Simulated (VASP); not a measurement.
A convergence study with VASP on Mo (space group Im-3m): a few settings are varied, all else stays as given below, so the limit is that of these other settings.

```
CELL_PARAMETERS angstrom
     -1.56713     1.56713     1.56713
      1.56713    -1.56713     1.56713
      1.56713     1.56713    -1.56713
ATOMIC_POSITIONS crystal
  Mo 0.00000 0.00000 0.00000
```

These are LDA (Ceperley-Alder, Perdew-Zunger), VASP's LDA PAW potentials (set 64) (plane waves; VASP) values and carry that method's errors. The last row used: 300 eV cut-off, 22×22×22 Γ-centred mesh, tetrahedra with Blöchl corrections, potentials Mo_sv.

```tsv
setting	E (eV/atom)	pressure (GPa)	irreducible k-points
6×6×6 mesh	-12.1266	-4.78	16
8×8×8 mesh	-12.1204	-4.22	29
9×9×9 mesh	…	…	35
12×12×12 mesh	-12.1313	-5.13	72
14×14×14 mesh	-12.1273	-5.19	104
18×18×18 mesh	-12.1306	-5.38	195
22×22×22 mesh	…	…	328
```

### Question
Fill in the missing entries.

### Answer

- 22×22×22 mesh, E (eV/atom): -12.1311
- 22×22×22 mesh, pressure (GPa): -5.47
- 9×9×9 mesh, E (eV/atom): -12.1267
- 9×9×9 mesh, pressure (GPa): -4.76

Left out are rungs that failed or repeat a setting and relaxations that didn't move; long series are thinned to 24 rows.

The structure is a typed Mo crystal (space group no. 229). The cell was not relaxed at this level.
